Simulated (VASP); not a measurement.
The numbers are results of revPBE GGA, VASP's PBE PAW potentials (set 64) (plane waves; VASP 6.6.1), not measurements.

VASP ran on this input.

**KPOINTS**
```
k-points along high-symmetry lines
10
Line-mode
Reciprocal
  0.000000   0.000000   0.000000 ! GAMMA
 -0.000000   0.500000   0.000000 ! M

 -0.000000   0.500000   0.000000 ! M
 -0.333333   0.666667   0.000000 ! K

 -0.333333   0.666667   0.000000 ! K
  0.000000   0.000000   0.000000 ! GAMMA

  0.000000   0.000000   0.000000 ! GAMMA
  0.000000   0.000000   0.500000 ! A

  0.000000   0.000000   0.500000 ! A
 -0.000000   0.500000   0.500000 ! L

 -0.000000   0.500000   0.500000 ! L
 -0.333333   0.666667   0.500000 ! H

 -0.333333   0.666667   0.500000 ! H
  0.000000   0.000000   0.500000 ! A

 -0.000000   0.500000   0.500000 ! L
 -0.000000   0.500000   0.000000 ! M

 -0.333333   0.666667   0.500000 ! H
 -0.333333   0.666667   0.000000 ! K
```

**INCAR**
```
ALGO = Normal
EDIFF = 1E-7
ENCUT = 520
GGA = RE
ICHARG = 11
ISMEAR = 0
LASPH = .True.
LCHARG = .False.
LMAXMIX = 6
LORBIT = 11
LREAL = .False.
LWAVE = .False.
NELM = 100
PREC = Accurate
SIGMA = 0.05
SYSTEM = Lu
```

### POSCAR
```
Lu
1
    1.7750090720    -3.0744059872     0.0000000000
    1.7750090720     3.0744059872     0.0000000000
    0.0000000000     0.0000000000     5.5455693180
Lu
2
Direct
  0.3333330000   0.6666670000   0.2500000000
  0.6666670000   0.3333330000   0.7500000000
```

POTCAR, in this order: Lu_3 (PBE.64 set). Program: vasp_std. Read from the step before: CHGCAR.

Output of the run:

OSZICAR:
```
       N       E                     dE             d eps       ncg     rms          rms(c)
DAV:   1     0.454010336619E+02    0.45401E+02   -0.87204E+03  4131   0.148E+03
DAV:   2    -0.607332775722E+01   -0.51474E+02   -0.50091E+02  4001   0.718E+02
DAV:   3    -0.848978389982E+01   -0.24165E+01   -0.22879E+01  4171   0.624E+01
DAV:   4    -0.859294957061E+01   -0.10317E+00   -0.96596E-01  4358   0.106E+01
DAV:   5    -0.859613205907E+01   -0.31825E-02   -0.31152E-02  4005   0.184E+00
DAV:   6    -0.859627743429E+01   -0.14538E-03   -0.14474E-03  3985   0.382E-01
DAV:   7    -0.859628717452E+01   -0.97402E-05   -0.97355E-05  3994   0.718E-02
DAV:   8    -0.859628781998E+01   -0.64547E-06   -0.64540E-06  3143   0.183E-02
DAV:   9    -0.859628786856E+01   -0.48575E-07   -0.48867E-07  2598   0.563E-03
   1 F= -.85962879E+01 E0= -.85941535E+01  d E =-.426879E-02
```

### OUTCAR
```
 val. band max:        2.7960865893   @ k =   0.0000   0.5000   0.4444

 cond. band min:       2.8138286786   @ k =  -0.1111   0.2222   0.0000



 k-point     1 :       0.0000    0.0000    0.0000
  band No.  band energies     occupation
      1     -24.3942      2.00000
      2     -24.0235      2.00000
      3     -24.0235      2.00000
      4     -23.9488      2.00000
      5     -23.9488      2.00000
      6     -23.9161      2.00000
      7      -3.2072      2.00000
      8       0.4123      2.00000
      9       3.2869      0.00000
     10       4.9302      0.00000
     11       4.9309      0.00000
     12       5.3480      0.00000
     13       5.6447      0.00000

 k-point     2 :       0.0000    0.0556    0.0000
  band No.  band energies     occupation
      1     -24.3898      2.00000
      2     -24.0321      2.00000
      3     -24.0265      2.00000
      4     -23.9579      2.00000
      5     -23.9499      2.00000
      6     -23.9183      2.00000
      7      -3.1362      2.00000
      8       0.4846      2.00000
      9       3.2386      0.00000
     10       4.7083      0.00000
     11       4.9984      0.00000
     12       5.5368      0.00000
     13       5.6613      0.00000

 k-point     3 :       0.0000    0.1111    0.0000
  band No.  band energies     occupation
      1     -24.3770      2.00000
      2     -24.0567      2.00000
      3     -24.0350      2.00000
      4     -23.9839      2.00000
      5     -23.9533      2.00000
      6     -23.9247      2.00000
      7      -2.9267      2.00000
      8       0.6947      2.00000
      9       3.1038      0.00000
     10       4.3082      0.00000
     11       5.2016      0.00000
     12       5.3053      0.00000
     13       5.7863      0.00000

 k-point     4 :       0.0000    0.1667    0.0000
  band No.  band energies     occupation
      1     -24.3565      2.00000
      2     -24.0945      2.00000
      3     -24.0477      2.00000
      4     -24.0231      2.00000
...
```

The density is held fixed in this step, so its total energy and stress have no physical meaning.

The crystal is Lu in the hcp structure, run without spin polarization. It is a metal: the "val. band max" and "cond. band min" are only the levels next to the Fermi level on this k-path, not the edges of a gap. The Lu_3 potential keeps the 4f electrons in the core, so no 4f bands appear; the six lowest bands are 5p. It was relaxed first.
